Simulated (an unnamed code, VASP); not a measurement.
**Cross-check of ZrS2 between VASP and the unnamed code**

One calculation is typed for both programs; each brings its own data sets and cutoff. How far apart do they land?

Program: the unnamed code. Level of theory: plane waves, with VASP 6.6.1 beside it; G0W0 gap at PBE. Results are calculated unless marked as measured.

In doubt: GW ran without a cut-off Coulomb interaction for the vacuum, so the values of those runs are not to be relied on.

### 1. Starting point

The cell holds 3 atoms: 1 Zr and 2 S. Cell: a = 4.083 Å, b = 4.083 Å, c = 12.500 Å, α = 90.0°, β = 90.0°, γ = 120.0°. Vacuum lies along c.

### 2. The unnamed code: G0W0 gap, PBE

The unnamed code runs on its default PAW (the set named soft_2) files.

Quasiparticle shifts depend on high empty states and on the cores, so they are the hardest test of two PAW sets.

Input file input.yaml:

```yaml
crystal:
  lattice:
    - [4.0833875, 0.0, 0.0]
    - [-2.04169375, 3.5363173085, 0.0]
    - [0.0, 0.0, 12.5]
  atoms:
    - { symbol: Zr, position: [0.0, 0.0, 0.5] }
    - { symbol: S, position: [0.3333333333, 0.6666666667, 0.5992809617] }
    - { symbol: S, position: [0.6666666667, 0.3333333333, 0.4007190383] }
hamiltonian:
  xc: pbe
  pseudopotentials: { kind: paw }
kpoints:
  mp_grid: { grid: [9, 9, 1] }
scf:
  occupations: { method: fixed }
gw:
  n_empty_bands: 340
  ecut_chi: 90.0
  qp_bands: [v2, c2]
  qp_kpoints: band_edges
  screening: { model: contour_deformation }
```

Command:

```bash
> dft run input.yaml --threads 4 --pin off --max-ram 9216MiB --backend cpu --events-out ev --progress --plain --runs-dir out
```

Numbers of over 12 decimals in the logs are rounded to 6 here.

The program printed:

```text
Engine: dft, aarch64-unknown-linux-gnu
Pseudopotentials: kind: paw
Pseudopotential: Zr, paw, valence charge 12, recommended cutoff 420 eV (normal), Zr.paw
Pseudopotential: S, paw, valence charge 6, recommended cutoff 420 eV (normal), S.paw
Functional definition: PBE
  parameter kappa = 0.804
  parameter beta = 0.066725
  exchange = pbe_x(kappa = kappa, mu = beta*pi^2/3)
  correlation = pbe_c(beta = beta)
Crystal: 3 atoms, lattice volume = 180.502 Å³
Basis set: ecut = 420 eV, 3497 PW (Γ)
Bands: 16, of which v1, the nominal top of the filled ones, is band 12 counted from 1 (11 counted from 0)
Symmetry: 12 space group operations
Space group: P-3m1 (ITA 164), of the structure as read, at distance tolerance 5.7e-5 Å
k-points: 12 of 81
Non-local potential: Zr, projectors of the file, l = 0: 3, l = 1: 2, l = 2: 2, l = 3: 2
Non-local potential: S, projectors of the file, l = 0: 2, l = 1: 2, l = 2: 2
PAW form: soft (Blöchl's): semilocal exchange-correlation on the pseudo side does not see the compensation charge
PAW one-centre angular grid: Zr, 590 points (default); XC on 64 Gauss nodes
PAW one-centre angular grid: S, 110 points (default); XC on 64 Gauss nodes
Initial density: superposition of atomic densities (neutral atoms: chi_scale 0, normalization atom), corrected by the library's trained network
Initial wavefunctions: pseudopotential atomic-orbital guess
Functional: x = pbe(κ = 0.804, μ = 0.219515), c = pbe(β = 0.066725)
SCF iter   1: F=—  HF=-5992.031603 eV  |F-HF|=—  |Δ(HF+E_count)|=         —  Δρ=1.85e-3  dr2=1.12e-2  ethr=1.77e-3  ⟨swp⟩=5.1  Hψ=959  notcnv=0  defer=17
preconditioner: auto → Resta (q_TF=auto, 1.949 Å⁻¹)  ε∞=3.6  [insulator: Δε(μ)=1.366 eV  Ē_g=6.911 eV  n_scr=24 (ndim 8)  ℏωp=11.1 eV  f_vac=0.537  ε∞_Penn≈3.6  vacuum switching on, ρ_ref=3.5e-3 e/Å³]
SCF iter   2: F=—  HF=-5992.031914 eV  |F-HF|=—  |Δ(HF+E_count)|=   3.11e-4  Δρ=7.88e-4  dr2=1.23e-3  ethr=4.67e-5  ⟨swp⟩=2.2  Hψ=420  notcnv=0  defer=23
SCF iter   3: F=—  HF=-5992.032491 eV  |F-HF|=—  |Δ(HF+E_count)|=   5.77e-4  Δρ=3.91e-4  dr2=2.70e-4  ethr=5.11e-6  ⟨swp⟩=2.2  Hψ=301  notcnv=0  defer=23
SCF iter   4: F=—  HF=-5992.033049 eV  |F-HF|=—  |Δ(HF+E_count)|=   5.58e-4  Δρ=1.11e-4  dr2=2.80e-5  ethr=1.13e-6  ⟨swp⟩=2.3  Hψ=309  notcnv=0  defer=23
SCF iter   5: F=—  HF=-5992.033094 eV  |F-HF|=—  |Δ(HF+E_count)|=   4.49e-5  Δρ=1.84e-5  dr2=1.15e-6  ethr=1.17e-7  ⟨swp⟩=2.1  Hψ=311  notcnv=0  defer=9
SCF iter   6: F=-5992.033094 eV  HF=-5992.033094 eV  |F-HF|=3.40e-9  |Δ(HF+E_count)|=   2.03e-7  Δρ=4.18e-6  dr2=5.05e-8  ethr=4.17e-10  ⟨swp⟩=6.3  Hψ=839  notcnv=0
SCF 1 converged in 6 iterations: F = -5992.033094 eV  dr2 = 5.05e-8
  greatest PAW one-centre occupation: 0.995 electrons in one spin orbital (limit 2), on the Zr atom at site 0 (counted from 0), in its partial waves of l = 0
NSCF: frozen V_eff on 12 k-points
G₀W₀ screening: q 1/12
G₀W₀ screening: q 2/12 (q-point 7)
G₀W₀ screening: q 3/12 (q-point 8)
G₀W₀ screening: q 4/12 (q-point 11)
G₀W₀ screening: q 5/12 (q-point 2)
G₀W₀ screening: q 6/12 (q-point 3)
G₀W₀ screening: q 7/12 (q-point 4)
G₀W₀ screening: q 8/12 (q-point 5)
G₀W₀ screening: q 9/12 (q-point 6)
G₀W₀ screening: q 10/12 (q-point 9)
G₀W₀ screening: q 11/12 (q-point 10)
G₀W₀ screening: q 12/12
G₀W₀ self-energy: k 1/12
G₀W₀ self-energy: k 2/12
G₀W₀ self-energy: k 3/12
G₀W₀ self-energy: k 4/12
G₀W₀ self-energy: k 5/12
G₀W₀ self-energy: k 6/12
G₀W₀ self-energy: k 7/12
G₀W₀ self-energy: k 8/12
G₀W₀ self-energy: k 9/12
G₀W₀ self-energy: k 10/12
G₀W₀ self-energy: k 11/12
G₀W₀ self-energy: k 12/12
NSCF: frozen V_eff on 1 k-points
NSCF: frozen V_eff on 1 k-points
[...]
SCF converged after 6 iterations
Free energy (F): -5992.033094 eV
Harris-Foulkes:  -5992.033094 eV  (|F-HF|=3.40e-9)
Internal energy: -5992.033094 eV  (E = F + TS)
E sigma→0 (E₀):  -5992.033094 eV
Fermi energy:    -1.329959 eV
--- Per-component energies (eV) ---
  E_band       = -362.756298
  E_kinetic    = 538.999215
  E_local      = -4836.378184  (includes V_loc(G=0)·N_el)
  E_nonlocal   = 134.159253
  E_hartree    = 2126.083678
  E_xc         = -353.879975
  E_vxc        = -362.901165  (∫ρ·V_xc dr)
  E_paw        = -4153.459959  (= ΣΔE_a)
  E_vpaw       = -88.813015  (= ΣTr[D̂ρ^β])
  E_aug_tail   = 0.000027  (compensation charges beyond the density's cutoff)
  E_ewald      = 552.442851
  E_smearing   = -0.000000  (= −TS)
  E_closure    = 0.000000  (closes the sum)
  Σ components = -5992.033094   (vs F -5992.033094, Δ=0.00e0)
--- Band table (eV; the first three rows and the last of 12) ---
  k-point 0: bands = [... 8 lower, -4.1359, -1.6570, -1.6190, -1.6190, 0.0801, 0.0801, 1.2872, 3.8575]
  k-point 1: bands = [... 8 lower, -4.0609, -2.1387, -1.8568, -1.5172, 0.2518, 0.3611, 1.3966, 3.2140]
  k-point 2: bands = [... 8 lower, -3.9488, -2.8752, -2.2688, -1.3528, 0.3881, 0.8230, 1.4595, 2.6861]
  k-point 11: bands = [... 8 lower, -4.1535, -2.5101, -2.5101, -2.4234, 0.2763, 1.3212, 1.3212, 3.1086]
--- G₀W₀: contour deformation, 7 samples at zero and on the imaginary axis and 1 off it, 81 q-points, 340 empty bands' worth ---
  eigenvalues of the whole cell's RPA ε∞ on this k-mesh (on a slab, of 1 + 4πα/V) = 1.4764, 5.0031, 5.0031; static W/v taken at q = 0 is 0.882062
  bands read: the sum over 352 bands ends inside a degenerate multiplet in 1 slot, whose members it reads at an even weight; the widest, k=11: bands 352 to 353 (counted from 1) at 1/2 each
  gw.qp_kpoints: band_edges: 12 of 12 stored k-points solved, in 1 pass; an edge of the gap read off the rows below is read off those points alone
    ik  band        ε_KS         Σx   Σc(E_QP)       V_xc       Z   E_QP_lin       E_QP  E_QP is
     0    11     -1.6190   -17.7504     1.8151   -15.4094  0.7101    -2.1543    -2.1448  root
     0    12     -1.6190   -17.7504     1.8151   -15.4094  0.7101    -2.1543    -2.1448  root
     0    13      0.0801   -10.1078    -4.7797   -15.5879  0.7084     0.7996     0.7805  root
     0    14      0.0801   -10.1078    -4.7797   -15.5879  0.7084     0.7996     0.7805  root
     1    11     -1.8568   -17.4438     1.7147   -15.2235  0.7060    -2.3716    -2.3623  root
     1    12     -1.5172   -16.6820     2.0229   -14.1169  0.6922    -2.0728    -2.0593  root
     1    13      0.2518   -10.1923    -4.6619   -15.5227  0.7052     0.9383     0.9203  root
     1    14      0.3611   -10.4004    -4.7860   -15.8648  0.7010     1.0592     1.0395  root
     2    11     -2.2688   -17.3518     1.8637   -14.9744  0.6968    -2.7944    -2.7824  root
     2    12     -1.3528   -17.1333     1.9084   -14.7113  0.6965    -1.8770    -1.8664  root
     2    13      0.3881    -9.9449    -4.6108   -15.1967  0.7031     1.0462     1.0292  root
     2    14      0.8230   -10.4892    -5.1658   -16.3354  0.6861     1.5282     1.5034  root
     3    11     -2.5888   -17.5154     2.1565   -14.8130  0.6879    -3.1497    -3.1347  root
     3    12     -1.5474   -17.1714     1.9637   -14.6911  0.6932    -2.0753    -2.0639  root
     3    13      0.4234    -9.8607    -4.5857   -15.0787  0.7010     1.0726     1.0558  root
     3    14      1.0447   -10.4264    -5.5692   -16.7100  0.6798     1.7896     1.7591  root
     4    11     -2.7184   -16.9755     2.3402   -14.1744  0.6503    -3.1915    -3.1793  root
     4    12     -1.8719   -17.1288     2.1923   -14.3931  0.6855    -2.4301    -2.4154  root
     4    13      0.4040    -9.8913    -4.6328   -15.1615  0.6983     1.0588     1.0413  root
     4    14      0.8934   -10.1924    -5.4815   -16.4037  0.6859     1.6518     1.6233  root
     5    11     -2.2723   -17.2323     1.7787   -14.9654  0.6955    -2.7716    -2.7605  root
     5    12     -1.3300   -17.1645     1.9734   -14.6667  0.6969    -1.8654    -1.8544  root
     5    13      0.4767    -9.8966    -5.0617   -15.6377  0.6977     1.1771     1.1562  root
     5    14      0.6236   -10.5701    -4.6035   -15.8164  0.6957     1.2856     1.2665  root
[...]
10    11     -2.5831   -17.4544     2.3444   -14.6626  0.6537    -3.0415    -3.0305  root
    10    12     -2.0452   -17.3847     2.2356   -14.6172  0.6836    -2.5922    -2.5771  root
    10    13      0.4070    -9.7058    -5.1252   -15.5127  0.6950     1.1100     1.0887  root
    10    14      1.1030   -10.3389    -5.5307   -16.5916  0.6815     1.8557     1.8250  root
    11    11     -2.5101   -17.6410     2.3367   -14.8781  0.6554    -2.9483    -2.9364  root
    11    12     -2.4234   -17.4057     2.4537   -14.3319  0.6887    -3.0649    -3.0436  root
    11    13      0.2763    -9.4930    -5.1474   -15.3253  0.6993     0.9819     0.9613  root
    11    14      1.3212   -10.5184    -5.5088   -16.7190  0.6714     2.0446     2.0131  root
```

Elapsed: 2.9 min, on 4 threads of Arm Neoverse V1, shared host; peak memory 1.4 GiB; 11 min of CPU time.

In the SCF lines HF is the Harris–Foulkes energy and dr2 the Hartree energy of the density residual, in eV; the loop may stop once dr2 is under the threshold and the program's other checks hold. Hψ counts applications of the Hamiltonian.

(Continued in part 2 of 2.)

[Lines on the potential files, build, host, timing and source positions are cut from VASP's logs without a mark.]

[Logs are printed without paths, hosts, clocks, repeated set-up lines and the standing remarks that a program may print on its own settings, such as how far it seeks lower states.]

[Hosts, paths, dates, database ids (printed as entryN), source tags and the programs' standing remarks are cut or masked in the printed files.]
